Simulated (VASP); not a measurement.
Crystal: CaMg.

```
CELL_PARAMETERS angstrom
3.95362 2.28262 4.50857
-3.95362 2.28262 4.50857
0.00000 -4.56525 4.50857
ATOMIC_POSITIONS crystal
Ca 0.00000 0.00000 0.00000
Ca 0.50000 0.50000 0.50000
Mg 0.24907 0.24907 0.24907
Mg 0.75093 0.75093 0.75093
```

The cell was built by a generator and needn't be a form met in nature.

- Program: VASP 6.6.1
- Task: relaxation of cell and atoms
- Functional: PBE
- Potentials or basis: VASP PAW PBE potentials, release 64 (Ca_sv, Mg)
- Cutoff: 600 eV
- k mesh: 5 × 5 × 5
- Occupations: methfessel-paxton, width 0.2 eV
- Spin: no spin polarisation

At the start: pressure -2.6 GPa; volume 61.03 Å³/atom.

Task: How do energy, volume and symmetry change on relaxing?

Result: Over 12 steps the energy falls by 799.0 meV/atom and the volume is 31.26 Å³/atom (-48.8 %); space group Pm-3m (No. 221, to 0.05 Å).

The path:
| step | energy change (eV) | largest force (eV/Å) | pressure (GPa) | volume (Å³) |
| --- | --- | --- | --- | --- |
| 1 | 0.0000 | 0.0279 | -2.65 | 244.13 |
| 2 | -0.8486 | 0.0268 | -3.17 | 209.93 |
| 3 | -2.4175 | 0.0217 | -3.11 | 158.22 |
| 4 | -0.1955 | 0.0167 | 27.53 | 78.20 |
| 5 | -2.9812 | 0.0204 | -1.53 | 136.16 |
| 6 | -3.1196 | 0.0191 | 1.87 | 117.37 |
| 7 | -3.1316 | 0.0193 | 0.78 | 121.92 |
| 8 | -3.1307 | 0.0192 | 1.23 | 119.94 |
| 9 | -3.1902 | 0.0106 | 0.63 | 122.07 |
| 10 | -3.1910 | 0.0094 | 0.55 | 122.41 |
| 11 | -3.1958 | 0.0078 | -0.10 | 125.51 |
| 12 | -3.1959 | 0.0080 | -0.01 | 125.05 |

Final structure:
```cif
data_structure
_symmetry_space_group_name_H-M 'P 1'
_symmetry_Int_Tables_number 1
_cell_length_a 5.6152
_cell_length_b 5.6152
_cell_length_c 5.6152
_cell_angle_alpha 59.950
_cell_angle_beta 59.950
_cell_angle_gamma 59.950
_cell_volume 125.05
loop_
_atom_site_label
_atom_site_type_symbol
_atom_site_fract_x
_atom_site_fract_y
_atom_site_fract_z
_atom_site_occupancy
Ca1 Ca 0.00000 0.00000 0.00000 1
Ca2 Ca 0.50000 0.50000 0.50000 1
Mg1 Mg 0.24969 0.24969 0.24969 1
Mg2 Mg 0.75031 0.75031 0.75031 1
```

Caveat: the volume moved by over 15 % at a fixed basis, so the end points are rough.

Time and hardware: the PBE cell relaxation behind this (4 atoms in its input) needed 11 min of wall time on one MPI rank of Intel Xeon Platinum 8559C (Emerald Rapids). Command: `mpirun -np 1 vasp_std > vasp.out`. The host was shared, so the time is rough.
